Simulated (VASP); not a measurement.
**NbN (space group P-6m2): computed properties**

The numbers are results of r2SCAN meta-GGA, VASP's PBE PAW potentials (set 64) (plane waves; VASP), not measurements.

```
Item                                                                                                    Result
----------------------------------  --------------------------------------------------------------------------
space group                                                                                        P-6m2 (187)
cell                                a = 2.953 Å, b = 2.953 Å, c = 2.876 Å, α = 90.00°, β = 90.00°, γ = 120.00°
volume per atom                                                                                 10.86 Å^3/atom
band gap (over mesh and band path)                                    none (metal, semimetal or under 0.01 eV)
band gap with spin-orbit coupling                                                              none (metallic)
density                                                                                             8.17 g/cm³
```

Space group P-6m2 (No. 187); a = 2.9531 Å, b = 2.9531 Å, c = 2.8759 Å, α = 90.00°, β = 90.00°, γ = 120.00°

| atom | site | symmetry | x | y | z |
|---|---|---|---|---|---|
| Nb | 1f | -6m2 | 0.6667 | 0.3333 | 0.5000 |
| N | 1c | -6m2 | 0.3333 | 0.6667 | 0.0000 |

The structure comes from a computed database's NbN entry (P-6m2); how it stands against other phases isn't given here. It was relaxed first. Symmetry was kept, so distortions that lower it aren't found.
